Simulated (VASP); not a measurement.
Computed with LDA (Ceperley-Alder, Perdew-Zunger), VASP's LDA PAW potentials (set 64) (plane waves; VASP).

The input files of a VASP run:

### INCAR
```
SYSTEM = Cr atom
PREC = Normal
ENCUT = 520
EDIFF = 1E-6
NELM = 200
ALGO = All
LREAL = .FALSE.
LASPH = .TRUE.
ISMEAR = 0
SIGMA = 0.01
LMAXMIX = 4
ISPIN = 2
MAGMOM = 6
LORBIT = 10
LWAVE = .FALSE.
LCHARG = .FALSE.
ISYM = 0
NUPDOWN = 6
```

### POSCAR
```
Cr atom
1
   12.0000000000     0.0000000000     0.0000000000
    0.0000000000    12.5000000000     0.0000000000
    0.0000000000     0.0000000000    13.0000000000
Cr
1
Direct
  0.0000000000   0.0000000000   0.0000000000
```

### KPOINTS
```
Automatic mesh
0
Gamma
1 1 1
0 0 0
```

POTCAR, in this order: Cr_pv (LDA.64 set). Program: vasp_gam. Read from the step before: WAVECAR.

The resulting files:

File OUTCAR:
```
 ion  position               nearest neighbor table
   1  0.000  0.000  0.000-
 Subroutine IBZKPT returns following result:
 Found      1 irreducible k-points:

 Following reciprocal coordinates:
            Coordinates               Weight
  0.000000  0.000000  0.000000      1.000000
   k-points           NKPTS =      1   k-points in BZ     NKDIM =      1   number of bands    NBANDS=     13
   number of dos      NEDOS =    301   number of ions     NIONS =      1
   total plane-waves  NPLWV = 392000
   dimension x,y,z NGX =    70 NGY =   70 NGZ =   80
   dimension x,y,z NGXF=   140 NGYF=  140 NGZF=  160
   ions per type =               1
   PREC   = normal    normal or accurate (medium, high low for compatibility)
   ISTART =      1    job   : 0-new  1-cont  2-samecut
   ICHARG =      0    charge: 1-file 2-atom 10-const
   ISPIN  =      2    spin polarized calculation?
   LNONCOLLINEAR =      F non collinear calculations
   LSORBIT =      F    spin-orbit coupling
   INIWAV =      1    electr: 0-lowe 1-rand  2-diag
   ENCUT  =  520.0 eV  38.22 Ry    6.18 a.u.  22.31 23.24 24.17*2*pi/ulx,y,z
   NELM   =    200;   NELMIN=  2; NELMDL=  0     # of ELM steps
   EDIFF  = 0.1E-05   stopping-criterion for ELM
   LREAL  =      F    real-space projection
   NLSPLINE    = F    spline interpolate recip. space projectors
   LMAXMIX     =    4 max onsite mixed and CHGCAR
   VOSKOWN=      0    Vosko Wilk Nusair interpolation
   EDIFFG = 0.1E-04   stopping-criterion for IOM
   NSW    =      0    number of steps for IOM
   NBLOCK =      1;   KBLOCK =      1    inner block; outer block
   IBRION =     -1    ionic relax: 0-MD 1-quasi-New 2-CG
   NFREE  =      0    steps in history (QN), initial steepest desc. (CG)
   ISIF   =      2    stress and relaxation
   ISYM   =      0    0-nonsym 1-usesym 2-fastsym
   TEIN   =    0.0    initial temperature
   TEBEG  =    0.0;   TEEND  =   0.0 temperature during run
   SMASS  =  -3.00    Nose mass-parameter (am)
   PSTRESS=    0.0 pullay stress
   NELECT =      12.0000    total number of electrons
...
```

File OSZICAR:
```
       N       E                     dE             d eps       ncg     rms           ort
SDA:   1    -0.491182777444E+01   -0.49118E+01    0.00000E+00    13   0.492E-08   0.000E+00
CGA:   2    -0.491182777614E+01   -0.16914E-08   -0.17051E-08    13   0.395E-09   0.103E-09
   1 F= -.49118278E+01 E0= -.49118278E+01  d E =-.270310E-42  mag=     6.0000
```

**OUTCAR**
```
------------------------ aborting loop because EDIFF is reached ----------------------------------------
  FORCE on cell =-STRESS in cart. coord.  units (eV):
  Direction    XX          YY          ZZ          XY          YZ          ZX
  --------------------------------------------------------------------------------------
  Total       -0.0079880     -0.0083931     -0.0061671      0.0000014     -0.0000001      0.0000002
  in kB       -0.0065632     -0.0068960     -0.0050671      0.0000011     -0.0000000      0.0000002
  external PRESSURE =      -0.0061754 kB  Pullay stress =       0.0000000 kB
  volume of cell :     1950.00
      direct lattice vectors                 reciprocal lattice vectors
    12.000000000  0.000000000  0.000000000     0.083333333  0.000000000  0.000000000
     0.000000000 12.500000000  0.000000000     0.000000000  0.080000000  0.000000000
     0.000000000  0.000000000 13.000000000     0.000000000  0.000000000  0.076923077
 POSITION                                       TOTAL-FORCE (eV/Angst)
 -----------------------------------------------------------------------------------
      0.00000      0.00000      0.00000        -0.000005      0.000011      0.000002
 -----------------------------------------------------------------------------------
    total drift:                               -0.000005      0.000011      0.000002
  FREE ENERGIE OF THE ION-ELECTRON SYSTEM (eV)
  ---------------------------------------------------
  free  energy   TOTEN  =        -4.9118277761 eV

  energy  without entropy=       -4.9118277761  energy(sigma->0) =       -4.91182778

 total charge

# of ion       s       p       d       tot
------------------------------------------
    1        0.261   5.976   4.337  10.574

 magnetization (x)

# of ion       s       p       d       tot
------------------------------------------
    1        0.261  -0.003   4.337   4.594
```
(Selected blocks of OUTCAR.)

The moment is held at 6 μB, which gives the septet 3d⁵4s¹, the ground configuration of chromium.

The cell is a free atom in a box.
